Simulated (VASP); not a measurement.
Data:

```
PtSe2
1.0
    3.69962     0.00000     0.00000
   -1.84981     3.20396     0.00000
    0.00000     0.00000     5.64504
Se Pt
2 1
Direct
  0.33333   0.66667   0.22836
  0.66667   0.33333   0.77164
  0.00000   0.00000   0.00000
```

Computed with SCAN meta-GGA, VASP's PBE PAW potentials (set 64) (plane waves; VASP 6.6.1). Run with 400 eV cut-off, 8×8×5 Γ-centred mesh, tetrahedra with Blöchl corrections, potentials Se Pt.

Question: The job: PtSe2 (space group P-3m1), 3 atoms, SCAN, static run, 400 eV, 8×8×5 Γ-centred mesh, then bands along nine high-symmetry lines with 6 k-points each. Roughly how much core time does it take on a busy server core?

Answer: About 4 core-minutes (one run on a shared machine, a rough figure). The mesh had 40 irreducible k-points, and the run took 15 bands, up to 1234 plane waves and 25 electronic steps.

The structure comes from a measured PtSe2 entry (P-3m1) of the Crystallography Open Database, whose conditions weren't checked. It was relaxed first, which changed the volume by +11 %.
